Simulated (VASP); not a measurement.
Sn2GeTe3 (space group P-3m1, an ordered rock-salt-like model cell of a SnTe–GeTe alloy): the formation energy from VASP (plane waves, PAW) at several levels of theory. The references are the elements' solids at the same level (β-Sn, diamond-type Ge and trigonal Te); no temperature or zero-point terms are added. Spin-orbit coupling is left out; much of its effect cancels between the compound and the elements, but the small difference between the levels shouldn't be read as physical.

| level | formation energy (eV/atom) |
|---|---|
| PBEsol | -0.207 |
| r2SCAN | -0.210 |

The cell of the PBEsol run:

```
Sn2GeTe3
1.0
    4.34351     0.00000     0.00000
   -2.17175     3.76159     0.00000
    0.00000     0.00000    10.75133
Sn Ge Te
2 1 3
Direct
  0.33333   0.66667   0.82548
  0.66667   0.33333   0.17452
  0.00000   0.00000   0.50000
  0.33333   0.66667   0.34935
  0.66667   0.33333   0.65065
  0.00000   0.00000   0.00000
```

Only levels that ran to the end are used. Left out are those held back, those with too coarse a band path, GW runs whose mesh misses a band edge, hybrids' fits of cells that aren't cubic and levels without matching references; a question may draw on a part of the rest.
